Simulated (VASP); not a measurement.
Level of theory: PBEsol GGA, VASP's PBE PAW potentials (set 64) (plane waves; VASP 6.6.1).

A VASP calculation is set up with these files.

File KPOINTS:
```
k-points along high-symmetry lines
15
Line-mode
Reciprocal
  0.000000   0.000000   0.000000 ! GAMMA
  0.500000   0.000000   0.500000 ! X

  0.500000   0.000000   0.500000 ! X
  0.625000   0.250000   0.625000 ! U

  0.375000   0.375000   0.750000 ! K
  0.000000   0.000000   0.000000 ! GAMMA

  0.000000   0.000000   0.000000 ! GAMMA
  0.500000   0.500000   0.500000 ! L

  0.500000   0.500000   0.500000 ! L
  0.500000   0.250000   0.750000 ! W

  0.500000   0.250000   0.750000 ! W
  0.500000   0.000000   0.500000 ! X
```

File POSCAR:
```
Na2S
1.0
  0.0000000000   3.2461743378   3.2461743378
  3.2461743378   0.0000000000   3.2461743378
  3.2461743378   3.2461743378   0.0000000000
Na S
2 1
Cartesian
  1.6230871689   1.6230871689   1.6230871689
  4.8692615067   4.8692615067   4.8692615067
  0.0000000000   0.0000000000   0.0000000000
```

**INCAR**
```
PREC=Accurate
EDIFF=1E-7   # SCF stop (eV)
SYSTEM=Na2S
ALGO=Normal   # blocked Davidson
LWAVE=.FALSE.
LASPH=.TRUE.   # aspherical one-centre terms
ISMEAR=0
ENCUT=400   # plane-wave cut-off (eV)
LREAL=.FALSE.
LORBIT=11   # lm-projected
NELM=100
GGA=PS   # PBEsol
ICHARG=11
SIGMA=0.05
LCHARG=.FALSE.
```

POTCAR, in this order: Na_pv S (PBE.64 set). Program: vasp_std. Read from the step before: CHGCAR.

What VASP printed:

**OSZICAR**
```
       N       E                     dE             d eps       ncg     rms          rms(c)
DAV:   1     0.131113529326E+03    0.13111E+03   -0.94341E+03  2528   0.127E+03
DAV:   2    -0.566547728502E-01   -0.13117E+03   -0.12902E+03  2694   0.338E+02
DAV:   3    -0.987247532786E+01   -0.98158E+01   -0.94948E+01  3218   0.940E+01
DAV:   4    -0.100440812034E+02   -0.17161E+00   -0.17145E+00  2976   0.129E+01
DAV:   5    -0.100475399846E+02   -0.34588E-02   -0.34585E-02  3270   0.188E+00
DAV:   6    -0.100476687570E+02   -0.12877E-03   -0.12877E-03  3074   0.342E-01
DAV:   7    -0.100476764898E+02   -0.77328E-05   -0.77328E-05  3414   0.796E-02
DAV:   8    -0.100476769163E+02   -0.42646E-06   -0.42648E-06  3004   0.172E-02
DAV:   9    -0.100476769430E+02   -0.26737E-07   -0.26716E-07  2698   0.409E-03
   1 F= -.10047677E+02 E0= -.10047677E+02  d E =-.180914E-19
```

OUTCAR:
```
 val. band max:        0.2085100627   @ k =   0.0000   0.0000   0.0000

 cond. band min:       2.6443014932   @ k =   0.0000   0.0000   0.0000



 k-point     1 :       0.0000    0.0000    0.0000
  band No.  band energies     occupation
      1     -21.8106      2.00000
      2     -21.8106      2.00000
      3     -21.8106      2.00000
      4     -21.7513      2.00000
      5     -21.7513      2.00000
      6     -21.7513      2.00000
      7      -9.9520      2.00000
      8       0.2085      2.00000
      9       0.2085      2.00000
     10       0.2085      2.00000
     11       2.6443      0.00000
     12       7.9459      0.00000
     13       7.9459      0.00000
     14       7.9459      0.00000

 k-point     2 :       0.0357    0.0000    0.0357
  band No.  band energies     occupation
      1     -21.8107      2.00000
      2     -21.8107      2.00000
      3     -21.8096      2.00000
      4     -21.7524      2.00000
      5     -21.7512      2.00000
      6     -21.7512      2.00000
      7      -9.9478      2.00000
      8       0.1649      2.00000
      9       0.2018      2.00000
     10       0.2018      2.00000
     11       2.7083      0.00000
     12       7.9145      0.00000
     13       7.9637      0.00000
     14       7.9637      0.00000

 k-point     3 :       0.0714    0.0000    0.0714
  band No.  band energies     occupation
      1     -21.8112      2.00000
      2     -21.8112      2.00000
      3     -21.8069      2.00000
      4     -21.7557      2.00000
      5     -21.7509      2.00000
      6     -21.7509      2.00000
      7      -9.9352      2.00000
      8       0.0475      2.00000
      9       0.1820      2.00000
     10       0.1820      2.00000
     11       2.8852      0.00000
     12       7.8247      0.00000
     13       8.0168      0.00000
     14       8.0168      0.00000

 k-point     4 :       0.1071    0.0000    0.1071
  band No.  band energies     occupation
      1     -21.8120      2.00000
...
```

The density is held fixed in this step, so its total energy and stress have no physical meaning.

The compound is Na2S in the antifluorite structure. It was relaxed first.
